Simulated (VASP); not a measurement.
# Settings for CNH: molecular dynamics at constant energy

CNH, molecule in box, 3 atoms in the cell. PBE, molecular dynamics; PAW potentials C, N, H (PBE set). VASP 6.6.1.

Wanted: spread of the conserved energy within 1 meV/atom.

Ensemble: NVE; Temperature set (K): 300; Hydrogen mass (amu): natural.

POSCAR:
```
HCN
1.0
   10.0000000000      0.0000000000      0.0000000000
    0.0000000000     12.0000000000      0.0000000000
    0.0000000000      0.0000000000     10.0000000000
C N H
1 1 1
Direct
    0.5004600000      0.4987000000      0.5025550000
    0.5262200000      0.5891500000      0.5286350000
    0.4763800000      0.4143500000      0.4781650000
```

## Time step (fs)

| Time step (fs) | Spread of the conserved energy (meV/atom) | Time (s) |
|---|---|---|
| 3 | 19.8 | 47 |
| 2 | 5.1 | 56 |
| 1.5 | 2.4 | 61 |
| 1 | 0.9 | 82 |
| 0.75 | 0.5 | 104 |
| 0.5 | 0.2 | 136 |
| 0.25 (reference) | 0.1 | 266 |

Chosen: 1, the loosest value from which every tighter one stays within the tolerance.

## All choices together

| Input | Spread of the conserved energy (meV/atom) | Time (s) |
|---|---|---|
| chosen settings | 0.9 | 82 |
| reference settings throughout | 0.1 | 266 |

The tolerance is met.

## The input

INCAR:
```
GGA = PE
PREC = Normal
ENCUT = 400
EDIFF = 1E-6
NELMIN = 4
NELM = 60
ALGO = Normal
LREAL = Auto
LASPH = T
ISMEAR = 0
SIGMA = 0.05
ISYM = 0
LWAVE = F
LCHARG = F
IBRION = 0
NSW = 40
POTIM = 1.0
TEBEG = 300
MDALGO = 1
ANDERSEN_PROB = 0.0
ISIF = 0
RANDOM_SEED = 121531 0 0
NCORE = 4
```

KPOINTS:
```
k-points
0
Gamma
  1 1 1
```

Commands:
```
cat potpaw_PBE.64/C/POTCAR potpaw_PBE.64/N/POTCAR potpaw_PBE.64/H/POTCAR > POTCAR
mpirun -np 4 vasp_gam > vasp.out
```

Limits: 40 fs of 3 atoms are too short for converged averages.

The chosen input took VASP 6.6.1 82 s on 4 cores (Intel Xeon Platinum 8124M @ 3.00GHz (Skylake/Cascade Lake)), a shared host.

## An input that fails: time step far too long

It runs to its end, but gives no usable result.

Changed tags against the starting input:
```
- NSW = 80
- POTIM = 0.5
+ NSW = 20
+ POTIM = 5
```
